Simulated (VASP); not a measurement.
## HgIr: structure and properties in VASP

Wanted: the relaxed cell of HgIr and its properties. The steps: rough relaxation of the start cell, full relaxation (revPBE + D3(BJ)), single point with fields (revPBE + D3(BJ)), bands along the symmetry lines (revPBE + D3(BJ)), density of states (revPBE + D3(BJ)) and bands along the symmetry lines (revPBE + D3(BJ) + SOC). The cell is invented: it takes the structure of a Materials Project entry for ZnIr (space group 187 there), with some of its atoms replaced by other elements, volume scaled by an estimate. It may not be a known or stable phase.

Method: revPBE with D3(BJ); plane waves and PAW (Hg, Ir), in the first sound run; inputs show where later runs differ, in VASP 6.6.1.

Report form: the programs' logs are mostly left out.

## 1. The structure

Before any relaxation, the start is as follows. It takes space group P-6m2 (No. 187, hexagonal). Conventional cell: a = 3.038 Å, b = 3.038 Å, c = 4.554 Å, α = 90.00°, β = 90.00°, γ = 120.00°. Nearest to Hg lie 6 Ir at 2.87 Å and 6 Hg at 3.04 Å. Ir has 6 Hg at 2.87 Å and 6 Ir at 3.04 Å nearest. It derives from ZnIr. it takes the structure of a Materials Project entry for ZnIr (space group 187 there), with some of its atoms replaced by other elements, volume scaled by an estimate. Farther neighbours are not listed.

Structure file:

```cif
data_structure
_symmetry_space_group_name_H-M 'P-6m2'
_symmetry_Int_Tables_number 187
_cell_length_a 3.0375
_cell_length_b 3.0375
_cell_length_c 4.5542
_cell_angle_alpha 90.000
_cell_angle_beta 90.000
_cell_angle_gamma 120.000
_cell_volume 36.39
loop_
_atom_site_label
_atom_site_type_symbol
_atom_site_symmetry_multiplicity
_atom_site_Wyckoff_symbol
_atom_site_fract_x
_atom_site_fract_y
_atom_site_fract_z
_atom_site_occupancy
Hg1 Hg 1 f 0.66667 0.33333 0.50000 1
Ir1 Ir 1 a 0.00000 0.00000 0.00000 1
```

## 2. Rough relaxation of the start cell

The start is only an estimate, so a cheap relaxation brings it near a minimum before any careful run. revPBE by itself binds more weakly than PBE and expands cells; dispersion terms fitted to it are the larger for that. A dispersion term adds the long-range attraction that semilocal functionals lack. D3 with Becke-Johnson damping keeps a finite attraction at short range.

Input file INCAR:

```
SYSTEM = HgIr
PREC = Normal
ENCUT = 400
EDIFF = 1E-05
NELM = 60
ISMEAR = 1
SIGMA = 0.2
LREAL = .FALSE.
ALGO = Fast
GGA = RE
IVDW = 12
NBANDS = 16
LORBIT = 11
LWAVE = .FALSE.
LCHARG = .FALSE.
IBRION = 2
NSW = 40
ISIF = 3
EDIFFG = -0.04
```

Input file POSCAR:

```
HgIr
1.0
    3.0375060000      0.0000000000      0.0000000000
   -1.5187530000      2.6305580000      0.0000000000
    0.0000000000      0.0000000000      4.5541740000
Hg Ir
1 1
Direct
    0.6666666700      0.3333333300      0.5000000000
    0.0000000000      0.0000000000      0.0000000000
```

Input file KPOINTS:

```
Automatic mesh
0
Gamma
6 6 4
0 0 0
```

The projector-augmented-wave data sets are Hg and Ir (PBE family, release 64).

Started as:

```console
> mpirun -np 1 vasp_std
```

Wall time 13 s (1 MPI rank of AMD EPYC 9R14 (Zen 4), shared host); peak memory 0.11 GiB.

This run has no spin polarisation. Its electron count is odd, so without a moment it is a metal by construction. The k-mesh is coarse for a metal. This relaxation is a rough one on cheap settings, only to bring the start near its minimum. The PAW data sets were made with PBE, which is usual practice but a small mismatch for other functionals. After so large a change of volume the plane waves of the start cell no longer fit, so the final stress carries a basis-set error. Dispersion corrections of this kind ignore metallic screening and tend to overbind metals. The run keeps the 12 symmetry operations of its start, so it cannot find a distortion of lower symmetry.

Step by step:

```tsv
step	energy less that of the first step (eV)	largest force (eV/Å)	pressure (GPa)	volume (Å³)
1	0.0000	0.0000	-12.41	36.39
2	0.2452	0.0000	37.32	29.44
3	-0.1419	0.0000	0.81	33.48
4	-0.1421	0.0000	1.18	33.40
5	-0.1693	0.0000	0.44	33.35
6	-0.1695	0.0000	0.52	33.36
7	-0.1695	0.0000	0.48	33.36
8	-0.1692	0.0000	-0.81	33.57
9	-0.1696	0.0000	-0.15	33.44
```

```tsv
conventional cell, symmetrised	before	after	change
a (Å)	3.038	2.893	-4.8 %
b (Å)	3.038	2.893	-4.8 %
c (Å)	4.554	4.613	+1.3 %
volume (Å³/atom)	18.19	16.72	-8.1 %
```

Final coordinates:

```xyz
2
Lattice="2.8932 0.0000 0.0000 -1.4466 2.5055 0.0000 0.0000 0.0000 4.6127" Properties=species:S:1:pos:R:3 pbc="T T T"
Hg    1.4466    0.8352    2.3063
Ir    0.0000    0.0000    0.0000
```

This step gave:

| Quantity | Value |
| --- | --- |
| electrons | 21 |
| bands | 16 |
| irreducible k points | 21 |
| symmetry operations | 12 |
| free energy (TOTEN) | -9.192 eV |
| energy at zero smearing | -9.191 eV |
| Fermi energy | 6.609 eV |
| pressure | -0.1512 GPa |
| metallic | yes |
| SCF cycles over all ionic steps | 62 |

It ends with forces that vanish by symmetry and a pressure of -0.15 GPa.

## 3. Full relaxation (revPBE + D3(BJ))

Properties are meant for the cell that this level of theory prefers, so cell and atoms are relaxed first (ISIF = 3) until forces and stress are small; EDIFFG sets the threshold.

Input file INCAR:

```
SYSTEM = HgIr
PREC = Accurate
ENCUT = 400
EDIFF = 1E-06
NELM = 100
ISMEAR = 1
SIGMA = 0.2
LREAL = .FALSE.
ALGO = Normal
GGA = RE
IVDW = 12
NBANDS = 16
LORBIT = 11
LWAVE = .FALSE.
LCHARG = .FALSE.
IBRION = 2
NSW = 60
ISIF = 3
EDIFFG = -0.01
```

Input file POSCAR:

```
HgIr
1.0
    2.8931534129      0.0000000000      0.0000000000
   -1.4465767065      2.5055449025      0.0000000000
    0.0000000000      0.0000000000      4.6126798106
Hg Ir
1 1
Direct
    0.6666666700      0.3333333300      0.5000000000
    0.0000000000      0.0000000000      0.0000000000
```

Input file KPOINTS:

```
Automatic mesh
0
Gamma
9 9 5
0 0 0
```

Started as:

```console
> mpirun -np 1 vasp_std
```

Wall time 22 s (1 MPI rank); peak memory 0.12 GiB.

The steps of the relaxation:

```tsv
step	energy less that of the first step (eV)	largest force (eV/Å)	pressure (GPa)	volume (Å³)
1	0.0000	0.0000	-0.28	33.44
2	-0.0019	0.0000	0.52	33.29
3	-0.0020	0.0000	0.56	33.29
4	-0.0015	0.0000	-0.98	33.53
5	-0.0021	0.0000	0.03	33.37
```

```tsv
conventional cell, symmetrised	before	after	change
a (Å)	2.893	2.878	-0.5 %
b (Å)	2.893	2.878	-0.5 %
c (Å)	4.613	4.651	+0.8 %
volume (Å³/atom)	16.72	16.68	-0.2 %
```

Final coordinates:

```xyz
2
Lattice="2.8784 0.0000 0.0000 -1.4392 2.4927 0.0000 0.0000 0.0000 4.6507" Properties=species:S:1:pos:R:3 pbc="T T T"
Hg    1.4392    0.8309    2.3253
Ir    0.0000    0.0000    0.0000
```

Numbers from this step:

```
irreducible k points            : 36
free energy (TOTEN)             : -9.208 eV
energy at zero smearing         : -9.209 eV
Fermi energy                    : 6.610 eV
pressure                        : 0.02700 GPa
SCF cycles over all ionic steps : 37
```

It ends with forces that vanish by symmetry and a pressure of 0.03 GPa.

## 4. Single point with fields (revPBE + D3(BJ))

The relaxed cell gets a fresh self-consistent run, on a basis set for its own volume, to fix the density and to check the remaining stress.

INCAR, as its differences from that of step 3:

```diff
@@ -14,6 +14,5 @@
 LWAVE = .FALSE.
-LCHARG = .FALSE.
-IBRION = 2
-NSW = 60
-ISIF = 3
-EDIFFG = -0.01
+LCHARG = .TRUE.
+ISIF = 2
+LELF = .TRUE.
+LVHAR = .TRUE.
```

Input file POSCAR:

```
HgIr
1.0
    2.8783549287      0.0000000000      0.0000000000
   -1.4391774644      2.4927290308      0.0000000000
    0.0000000000      0.0000000000      4.6506731072
Hg Ir
1 1
Direct
    0.6666666700      0.3333333300      0.5000000000
    0.0000000000      0.0000000000      0.0000000000
```

KPOINTS is that of step 3.

Started as:

```console
> mpirun -np 1 vasp_std
```

The job ended after 7.8 s (1 MPI rank; peak memory 0.12 GiB).

This step gave:

| Property | Result |
| --- | --- |
| electronic steps | 12 |
| pressure | -0.01273 GPa |

Valence electrons inside each PAW sphere by angular momentum. Sphere charges, by row:

```tsv
atom	s (e)	p (e)	d (e)	tot (e)
Hg1	0.753	0.548	9.36	10.66
Ir2	0.56	0.493	7.019	8.072
```

Electrostatic potential energy in the ac plane at fractional y = 0.000, with atoms of Ir within 0.2 Å of it. With pseudopotentials it is smooth inside the atoms' cores, unlike the true potential.

Ten even steps from '_' (-49 eV) to '@' (1 eV):
```
______::==##@@@@@@@@##==::____
____..--++%%@@@@@@@@%%++--..__
::::--++##%%@@@@@@@@%%##++--::
==++++##%%@@@@@@@@@@@@%%##++++
####%%%%@@@@@@@@@@@@@@@@%%%%##
%%@@@@@@@@@@@@@@@@@@@@@@@@@@@@
@@@@@@@@@@@@@@@@@@@@@@@@@@@@@@
@@@@@@@@@@@@%%%%%%%%@@@@@@@@@@
@@@@@@@@@@%%%%%%%%%%%%@@@@@@@@
@@@@@@@@%%%%########%%%%@@@@@@
@@@@@@@@%%############%%@@@@@@
@@@@@@%%%%####****####%%%%@@@@
@@@@@@@@%%############%%@@@@@@
@@@@@@@@%%%%########%%%%@@@@@@
@@@@@@@@@@%%%%%%%%%%%%@@@@@@@@
@@@@@@@@@@@@%%%%%%%%@@@@@@@@@@
@@@@@@@@@@@@@@@@@@@@@@@@@@@@@@
%%@@@@@@@@@@@@@@@@@@@@@@@@@@@@
####%%%%@@@@@@@@@@@@@@@@%%%%##
==++++##%%@@@@@@@@@@@@%%##++++
::::--++##%%@@@@@@@@%%##++--::
____..--++%%@@@@@@@@%%++--..__
______::==##@@@@@@@@##==::____
______..==##%%@@@@%%##==..____
```
Columns run along a (2.9 Å; values clipped at the 3rd and 97th percentile), rows up along c (4.7 Å). Atoms in or near the plane, at fractional coordinates: Ir at (0.00, 0.00).

Valence density in the ac plane at fractional y = 0.000, with atoms of Ir within 0.2 Å of it. It is the smooth field of the valence electrons, not physical close to the nuclei.

Ten even steps from '0' (0.2 e/Å³) to '9' (2.8 e/Å³):
```
986531000013568
776421000012467
554321000012345
333210000001233
111100000000111
000000000000000
000000000000000
000000000000000
000001111110000
000001233210000
000012344321000
000012344321000
000012344321000
000001233210000
000001111110000
000000000000000
000000000000000
000000000000000
111100000000111
333210000001233
554321000012345
776421000012467
986531000013568
997531000013579
```
Columns run along a (2.9 Å), rows up along c (4.7 Å). Atoms in or near the plane, at fractional coordinates: Ir at (0.00, 0.00).

ELF in the ac plane at fractional y = 0.000, with atoms of Ir within 0.2 Å of it. It is the smooth field of the valence electrons, not physical close to the nuclei.

Values, 22 rows by 15 columns, each cell a mean:
```
0.00 0.00 0.01 0.08 0.20 0.30 0.33 0.37 0.37 0.33 0.30 0.20 0.08 0.01 0.00
0.01 0.02 0.07 0.18 0.29 0.33 0.31 0.33 0.33 0.31 0.33 0.29 0.18 0.07 0.02
0.07 0.10 0.19 0.30 0.35 0.32 0.28 0.29 0.29 0.28 0.32 0.35 0.30 0.19 0.10
0.18 0.21 0.29 0.34 0.34 0.29 0.26 0.26 0.26 0.26 0.29 0.34 0.34 0.29 0.21
0.26 0.27 0.30 0.31 0.29 0.26 0.24 0.23 0.23 0.24 0.26 0.29 0.31 0.30 0.27
0.26 0.26 0.27 0.27 0.25 0.24 0.23 0.23 0.23 0.23 0.24 0.25 0.27 0.27 0.26
0.24 0.24 0.25 0.24 0.24 0.24 0.26 0.27 0.27 0.26 0.24 0.24 0.24 0.25 0.24
0.22 0.22 0.22 0.22 0.25 0.29 0.32 0.34 0.34 0.32 0.29 0.25 0.22 0.22 0.22
0.19 0.20 0.20 0.23 0.28 0.34 0.37 0.38 0.38 0.37 0.34 0.28 0.23 0.20 0.20
0.18 0.19 0.20 0.24 0.32 0.38 0.38 0.37 0.37 0.38 0.38 0.32 0.24 0.20 0.19
0.18 0.18 0.19 0.25 0.33 0.38 0.38 0.37 0.36 0.38 0.38 0.33 0.25 0.19 0.18
0.18 0.18 0.20 0.24 0.32 0.38 0.38 0.37 0.37 0.38 0.38 0.32 0.24 0.19 0.18
0.19 0.20 0.20 0.23 0.29 0.35 0.37 0.38 0.38 0.37 0.35 0.29 0.23 0.20 0.20
0.22 0.22 0.22 0.22 0.25 0.29 0.33 0.34 0.34 0.33 0.29 0.25 0.22 0.22 0.22
0.24 0.24 0.24 0.24 0.24 0.24 0.26 0.27 0.27 0.26 0.24 0.24 0.24 0.24 0.24
0.25 0.26 0.26 0.26 0.25 0.24 0.23 0.23 0.23 0.23 0.24 0.25 0.26 0.26 0.26
0.26 0.27 0.30 0.30 0.28 0.26 0.24 0.23 0.23 0.24 0.26 0.28 0.30 0.30 0.27
0.19 0.22 0.29 0.34 0.33 0.29 0.26 0.26 0.26 0.26 0.29 0.33 0.34 0.29 0.22
0.08 0.11 0.20 0.30 0.35 0.32 0.28 0.29 0.29 0.28 0.32 0.35 0.30 0.20 0.11
0.01 0.02 0.08 0.19 0.30 0.33 0.31 0.33 0.33 0.31 0.33 0.30 0.19 0.08 0.02
0.00 0.00 0.02 0.08 0.21 0.31 0.33 0.37 0.37 0.33 0.31 0.21 0.08 0.02 0.00
0.32 0.00 0.00 0.04 0.16 0.29 0.34 0.39 0.39 0.34 0.29 0.16 0.04 0.00 0.00
```
Columns run along a (2.9 Å), rows up along c (4.7 Å). Atoms in or near the plane, at fractional coordinates: Ir at (0.00, 0.00).

In this run the pressure is -0.01 GPa, small enough to go on.

## 5. Bands along the symmetry lines (revPBE + D3(BJ))

Levels along the symmetry lines show where the bands peak and cross; KPOINTS_OPT computes them in the converged potential.

Input file INCAR:

```
SYSTEM = HgIr
PREC = Accurate
ENCUT = 400
EDIFF = 1E-06
NELM = 100
ISMEAR = 1
SIGMA = 0.2
LREAL = .FALSE.
ALGO = Normal
GGA = RE
IVDW = 12
NBANDS = 22
LORBIT = 11
LWAVE = .FALSE.
LCHARG = .FALSE.
```

POSCAR is that of step 4.

KPOINTS is that of step 4.

Input file KPOINTS_OPT:

```
Line mode
16
Line-mode
Reciprocal
  0.00000000   0.00000000   0.00000000 GAMMA
  0.50000000   0.00000000   0.00000000 M

  0.50000000   0.00000000   0.00000000 M
  0.33333333   0.33333333   0.00000000 K

  0.33333333   0.33333333   0.00000000 K
  0.00000000   0.00000000   0.00000000 GAMMA

  0.00000000   0.00000000   0.00000000 GAMMA
  0.00000000   0.00000000   0.50000000 A

  0.00000000   0.00000000   0.50000000 A
  0.50000000   0.00000000   0.50000000 L

  0.50000000   0.00000000   0.50000000 L
  0.33333333   0.33333333   0.50000000 H

  0.33333333   0.33333333   0.50000000 H
  0.00000000   0.00000000   0.50000000 A

  0.50000000   0.00000000   0.50000000 L
  0.50000000   0.00000000   0.00000000 M

  0.33333333   0.33333333   0.00000000 K
  0.33333333   0.33333333   0.50000000 H
```

Started as:

```console
> mpirun -np 1 vasp_std
```

Wall time 30 s (1 MPI rank); peak memory 0.13 GiB.

Spin-orbit coupling is off here; with elements this heavy it splits and shifts levels by tenths of an eV or more.

This step gave:

| Property | Result |
| --- | --- |
| electronic steps | 13 |
| bands | 22 |
| pressure | 0.02781 GPa |

Electronic bands along the path, in eV, zero at the Fermi level; # counts the bands kept:

```tsv
point	#7	#8	#9	#10	#11	#12	#13	#14
Γ	-4.43	-2.24	-2.24	-1.32	-0.06	-0.06	3.66	14.34
0.47 of the way	-3.70	-2.81	-2.43	-0.97	-0.17	3.29	3.64	9.64
M	-3.58	-3.23	-1.22	-0.30	1.19	2.79	5.89	7.41
0.47 of the way	-3.33	-2.49	-1.61	-0.80	1.05	2.74	6.22	7.18
K	-2.62	-2.59	-1.68	-1.39	1.33	3.06	3.16	9.76
0.53 of the way	-3.25	-2.90	-2.87	-0.37	-0.36	3.73	4.10	9.26
Γ	-4.43	-2.24	-2.24	-1.32	-0.06	-0.06	3.66	14.34
0.53 of the way	-5.42	-2.79	-2.14	-2.14	-0.07	-0.07	6.98	13.72
A	-6.63	-3.25	-2.05	-2.05	-0.10	-0.10	10.91	12.41
0.47 of the way	-5.29	-2.87	-1.75	-0.83	-0.57	-0.50	10.12	11.76
L	-3.67	-1.12	-1.05	-1.00	1.05	1.20	3.08	5.72
0.47 of the way	-3.48	-2.07	-1.30	-0.33	0.51	3.36	3.38	5.63
H	-3.01	-2.96	-2.36	-0.41	2.73	3.83	5.30	5.44
0.47 of the way	-4.29	-3.13	-1.34	-1.05	-0.48	0.38	8.84	10.71
A	-6.63	-3.25	-2.05	-2.05	-0.10	-0.10	10.91	12.41
jump to L	-3.67	-1.12	-1.05	-1.00	1.05	1.20	3.08	5.72
0.53 of the way	-3.69	-2.44	-0.77	-0.65	1.20	1.79	4.67	6.10
M	-3.58	-3.23	-1.22	-0.30	1.19	2.79	5.89	7.41
jump to K	-2.62	-2.59	-1.68	-1.39	1.33	3.06	3.16	9.76
0.47 of the way	-2.75	-2.69	-1.95	-1.19	2.16	3.05	3.98	6.98
H	-3.01	-2.96	-2.36	-0.41	2.73	3.83	5.30	5.44
```

Of the projections kept (Hg, Ir), the largest for each band there; the rest of the weight can lie on other orbitals:

```tsv
point	#7	#8	#9	#10	#11	#12	#13	#14
Γ	Ir 0.79	Ir 1.00	Ir 1.00	Hg 0.51	Ir 0.98	Ir 0.98	Ir 0.66	Hg 0.64
M	Ir 0.85	Ir 0.73	Hg 0.73	Ir 0.92	Ir 1.00	Ir 0.78	Ir 0.63	Ir 0.52
K	Ir 0.63	Ir 0.92	Ir 0.72	Ir 0.83	Hg 0.60	Hg 0.65	Ir 0.79	Ir 0.52
Γ	Ir 0.79	Ir 1.00	Ir 1.00	Hg 0.51	Ir 0.98	Ir 0.98	Ir 0.66	Hg 0.64
A	Hg 0.97	Ir 0.91	Ir 0.96	Ir 0.96	Ir 0.98	Ir 0.98	Hg 0.51	Ir 0.64
L	Hg 0.51	Hg 0.83	Ir 0.97	Ir 0.86	Ir 0.80	Ir 1.00	Hg 0.61	Ir 0.90
```

There is no gap at this level.

## 6. Density of states (revPBE + D3(BJ))

A density of states needs more k-points than a total energy; ISMEAR = -5 takes tetrahedra, and LORBIT projects the states on the PAW spheres. The mesh is finer than in the run before.

INCAR, as its differences from that of step 5:

```diff
@@ -5,3 +5,3 @@
 NELM = 100
-ISMEAR = 1
+ISMEAR = -5
 SIGMA = 0.2
@@ -15 +15,2 @@
 LCHARG = .FALSE.
+NEDOS = 2001
```

POSCAR is that of step 5.

Input file KPOINTS:

```
Automatic mesh
0
Gamma
13 13 7
0 0 0
```

Started as:

```console
> mpirun -np 1 vasp_std
```

Wall time 23 s (1 MPI rank); peak memory 0.15 GiB.

With tetrahedra the forces and stress of a metal are not exact derivatives of the energy.

Numbers from this step:

* irreducible k points: 84
* free energy (TOTEN): -9.243 eV
* Fermi energy: 6.662 eV
* pressure: -0.2969 GPa
* DOS at the Fermi level: 0.9744 states/eV/cell

(Continued in part 2 of 2.)

[Lines on the potential files, build, host, timing and source positions are cut from VASP's logs without a mark.]

[Logs are printed without paths, hosts, clocks, repeated set-up lines and the standing remarks that a program may print on its own settings, such as how far it seeks lower states.]

[Hosts, paths, dates, database ids (printed as entryN), source tags and the programs' standing remarks are cut or masked in the printed files.]

[A measured line is paired with the nearest computed mode of its activity, which favours agreement.]

[In band tables of VASP the shares of atoms and orbitals are scaled to a sum of 1 inside the atoms' spheres.]
